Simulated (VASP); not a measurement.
Consider the following.

```yaml
crystal:
  lattice:
    - [0.00000, 2.45901, 2.45901]
    - [2.45901, 0.00000, 2.45901]
    - [2.45901, 2.45901, 0.00000]
  atoms:
    - { symbol: Eu, position: [0.00000, 0.00000, 0.00000] }
    - { symbol: O, position: [0.50000, 0.50000, 0.50000] }
```

Calculation: r2SCAN+rVV10, VASP's PBE PAW potentials (set 64) (plane waves; VASP). Run with 520 eV cut-off, 8×8×8 Γ-centred mesh, Gaussian smearing of 0.050 eV, potentials Eu_2 O.

The 4f electrons are frozen in the core of the lanthanide potential, so 4f levels, which can set the real gap, and their magnetism are missing.

Task: Predict the energy per atom (σ→0), band gap (on the k-mesh) with the smallest direct gap where there is one.

Result: 
```json
{
 "band gap (on the k-mesh)": "3.06 eV",
 "smallest direct gap (on the k-mesh)": "3.06 eV",
 "energy per atom (σ→0)": "-19.925 eV/atom"
}
```

The absolute energy has meaning only against runs of the same code, potentials and settings.

The structure comes from a measured EuO entry (Fm-3m) of the Crystallography Open Database, whose conditions weren't checked. It was relaxed first, which changed the volume by -13 %. The start is the result of an earlier pass.
